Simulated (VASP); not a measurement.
These are PBEsol GGA, VASP's PBE PAW potentials (set 64) (plane waves; VASP) values and carry that method's errors.

Input for VASP

KPOINTS:
```
Automatic mesh
0
G
  14 14 8
```

**INCAR**
```
# general
SYSTEM   =  Sc
PREC     =  Accurate
ENCUT    =  500   # plane-wave cut-off (eV)
LREAL    =  .FALSE.
LASPH    =  .TRUE.   # aspherical one-centre terms

# electronic loop
EDIFF    =  1E-6   # SCF stop (eV)
NELM     =  100   # most electronic steps
ALGO     =  Normal   # blocked Davidson
LMAXMIX  =  4

# smearing
ISMEAR   =  1
SIGMA    =  0.1   # width (eV)

# functional
GGA      =  PS   # PBEsol

# ions
IBRION   =  2
NSW      =  40   # most ionic steps
ISIF     =  3   # ions, shape and volume
EDIFFG   =  -0.02   # ionic stop
PSTRESS  =  300   # kbar

# output
LWAVE    =  .FALSE.
LCHARG   =  .FALSE.
```

### POSCAR
```
Sc
1.0
  1.5163700456  -2.6264298643   0.0000000000
  1.5163700456   2.6264298643   0.0000000000
  0.0000000000   0.0000000000   4.6685496753
Sc
2
Cart
  1.5163700456   0.8754783724   1.1671374188
  1.5163700456  -0.8754783724   3.5014122565
```

POTCAR, in this order: Sc_sv (PBE.64 set). Program: vasp_std.

Output of the run:

File OSZICAR:
```
       N       E                     dE             d eps       ncg     rms          rms(c)
DAV:   1     0.368202605968E+03    0.36820E+03   -0.11136E+04  3608   0.162E+03
DAV:   2     0.844956545399E+01   -0.35975E+03   -0.35489E+03  4789   0.676E+02
DAV:   3    -0.134803907755E+02   -0.21930E+02   -0.21374E+02  6000   0.197E+02
DAV:   4    -0.137603160570E+02   -0.27993E+00   -0.27666E+00  5245   0.218E+01
DAV:   5    -0.137652800952E+02   -0.49640E-02   -0.49636E-02  6051   0.268E+00    0.112E+01
DAV:   6    -0.128305905129E+02    0.93469E+00   -0.19163E+00  4461   0.201E+01    0.391E+00
DAV:   7    -0.126808827515E+02    0.14971E+00   -0.56359E-01  4594   0.101E+01    0.660E-01
DAV:   8    -0.126709814741E+02    0.99013E-02   -0.15018E-02  5112   0.181E+00    0.169E-01
DAV:   9    -0.126706882997E+02    0.29317E-03   -0.15924E-03  5043   0.554E-01    0.146E-02
DAV:  10    -0.126706910606E+02   -0.27609E-05   -0.28413E-05  6058   0.882E-02    0.434E-03
DAV:  11    -0.126706891657E+02    0.18949E-05   -0.63192E-07  2584   0.142E-02    0.938E-04
DAV:  12    -0.126706892628E+02   -0.97148E-07   -0.13522E-07  2276   0.781E-03
   1 F= -.57077332E+01 E0= -.57082971E+01  d E =-.570773E+01
       N       E                     dE             d eps       ncg     rms          rms(c)
DAV:   1    -0.171114883055E+02   -0.44408E+01   -0.16631E+02  3600   0.203E+02    0.221E+01
DAV:   2    -0.122013472269E+02    0.49101E+01   -0.12491E+01  4486   0.579E+01    0.576E+00
DAV:   3    -0.115433773633E+02    0.65797E+00   -0.25796E+00  4497   0.227E+01    0.351E+00
DAV:   4    -0.115352323454E+02    0.81450E-02   -0.87566E-02  4664   0.425E+00    0.607E-01
DAV:   5    -0.115347136333E+02    0.51871E-03   -0.14321E-02  5448   0.162E+00    0.699E-02
DAV:   6    -0.115347103676E+02    0.32657E-05   -0.44613E-04  5608   0.368E-01    0.254E-02
DAV:   7    -0.115347068362E+02    0.35313E-05   -0.23831E-05  5560   0.789E-02    0.750E-03
DAV:   8    -0.115347058830E+02    0.95321E-06   -0.85342E-07  2399   0.167E-02
   2 F= -.56772348E+01 E0= -.56773069E+01  d E =0.304984E-01
       N       E                     dE             d eps       ncg     rms          rms(c)
DAV:   1    -0.139001548007E+02   -0.23654E+01   -0.53605E+01  3600   0.121E+02    0.105E+01
DAV:   2    -0.123970404988E+02    0.15031E+01   -0.43511E+00  4999   0.346E+01    0.298E+00
DAV:   3    -0.122359076589E+02    0.16113E+00   -0.84805E-01  4524   0.125E+01    0.135E+00
DAV:   4    -0.122377132162E+02   -0.18056E-02   -0.40931E-02  5020   0.308E+00    0.480E-01
DAV:   5    -0.122356404770E+02    0.20727E-02   -0.13035E-02  4803   0.177E+00    0.673E-02
DAV:   6    -0.122356568793E+02   -0.16402E-04   -0.28002E-04  5870   0.287E-01    0.358E-02
DAV:   7    -0.122356566566E+02    0.22276E-06   -0.20138E-05  4950   0.803E-02    0.965E-03
DAV:   8    -0.122356564730E+02    0.18358E-06   -0.24720E-06  2899   0.277E-02
   3 F= -.58017684E+01 E0= -.58023237E+01  d E =-.940352E-01
       N       E                     dE             d eps       ncg     rms          rms(c)
DAV:   1    -0.122258701458E+02    0.97865E-02   -0.15125E-02  3600   0.199E+00    0.186E-01
DAV:   2    -0.122254369817E+02    0.43316E-03   -0.11458E-03  4990   0.544E-01    0.515E-02
DAV:   3    -0.122253850842E+02    0.51898E-04   -0.25287E-04  4496   0.217E-01    0.270E-02
DAV:   4    -0.122253863447E+02   -0.12605E-05   -0.77504E-06  4730   0.429E-02    0.474E-03
DAV:   5    -0.122253860992E+02    0.24551E-06   -0.18421E-06  2063   0.233E-02
   4 F= -.58017964E+01 E0= -.58023331E+01  d E =-.940633E-01
```

OUTCAR:
```
------------------------ aborting loop because EDIFF is reached ----------------------------------------
  FORCE on cell =-STRESS in cart. coord.  units (eV):
  Direction    XX          YY          ZZ          XY          YZ          ZX
  --------------------------------------------------------------------------------------
  Total        6.4161621      6.4161616      6.4492026      0.0000000      0.0000000      0.0000000
  in kB      299.6531112    299.6530865    301.1961954      0.0000000      0.0000000      0.0000000
  external PRESSURE =       0.1674644 kB  Pullay stress =     300.0000000 kB
  volume of cell :       34.31
      direct lattice vectors                 reciprocal lattice vectors
     1.476229626 -2.556904611 -0.000000000     0.338700695 -0.195548945 -0.000000000
     1.476229626  2.556904611  0.000000000     0.338700695  0.195548945 -0.000000000
     0.000000000  0.000000000  4.544317646     0.000000000 -0.000000000  0.220055040
 POSITION                                       TOTAL-FORCE (eV/Angst)
 -----------------------------------------------------------------------------------
      1.47623      0.85230      1.13608         0.000000      0.000000      0.000000
      1.47623     -0.85230      3.40824        -0.000000     -0.000000      0.000000
 -----------------------------------------------------------------------------------
    total drift:                               -0.000000      0.000600     -0.000015
  FREE ENERGIE OF THE ION-ELECTRON SYSTEM (eV)
  ---------------------------------------------------
  free  energy   TOTEN  =       -12.2253860992 eV

  energy  without entropy=      -12.2269960838  energy(sigma->0) =      -12.22592276
  enthalpy is  TOTEN    =        -5.8017964149 eV   P V=        6.4235896843

 reached required accuracy - stopping structural energy minimisation
```
(Selected blocks of OUTCAR.)

File CONTCAR:
```
Sc
   1.00000000000000
     1.4762296263302306   -2.5569046109013422   -0.0000000000000000
     1.4762296263302306    2.5569046109013422    0.0000000000000000
     0.0000000000000000    0.0000000000000000    4.5443176459942887
  Sc
     2
Direct
     0.3333330000000032    0.6666669999999968    0.2500000000000000
     0.6666669999999968    0.3333330000000032    0.7500000000000000
```

OUTCAR:
```
 val. band max:        5.9711745572   @ k =   0.2143  -0.0000   0.3750

 cond. band min:       5.9939937813   @ k =   0.2143   0.2143   0.3750


 Fermi energy:         5.9921556631

 k-point     1 :       0.0000    0.0000    0.0000
  band No.  band energies     occupation
      1     -42.4433      2.00000
      2     -42.1191      2.00000
      3     -21.8536      2.00000
      4     -20.7405      2.00000
      5     -20.7405      2.00000
      6     -20.5341      2.00000
      7     -20.5341      2.00000
      8     -20.4465      2.00000
      9       0.4181      2.00000
     10       3.7300      2.00000
     11       7.9058     -0.00000
     12       7.9058     -0.00000
     13       8.0572      0.00000
     14       8.4547      0.00000
     15       8.6767      0.00000

 k-point     2 :       0.0714   -0.0000    0.0000
  band No.  band energies     occupation
      1     -42.4329      2.00000
      2     -42.1157      2.00000
      3     -21.8323      2.00000
      4     -20.7827      2.00000
      5     -20.7552      2.00000
      6     -20.5785      2.00000
      7     -20.5381      2.00000
      8     -20.4565      2.00000
      9       0.5768      2.00000
     10       3.8590      2.00000
     11       7.5930     -0.00000
     12       7.7532     -0.00000
     13       8.0335      0.00000
     14       8.5660      0.00000
     15       8.6852      0.00000

 k-point     3 :       0.1429   -0.0000    0.0000
  band No.  band energies     occupation
      1     -42.4030      2.00000
      2     -42.1068      2.00000
      3     -21.7706      2.00000
      4     -20.9016      2.00000
      5     -20.7950      2.00000
      6     -20.6995      2.00000
      7     -20.5505      2.00000
      8     -20.4869      2.00000
      9       1.0323      2.00000
     10       4.2040      2.00000
     11       7.0398     -0.00000
     12       7.0636     -0.00000
     13       8.3065      0.00000
     14       8.4074      0.00000
     15       8.6301      0.00000
...
```

Energy and stress use the plane-wave basis of the starting cell.

The compound is Sc in the hcp structure. This run relaxes it under an external pressure of 30 GPa, where real scandium has already left hcp for an incommensurate host-guest structure, so the cell is that of a metastable phase. It is a metal: the "val. band max" and "cond. band min" are only the mesh's levels next to the Fermi energy, not the edges of a gap. Symmetry was kept, so distortions that lower it aren't found.
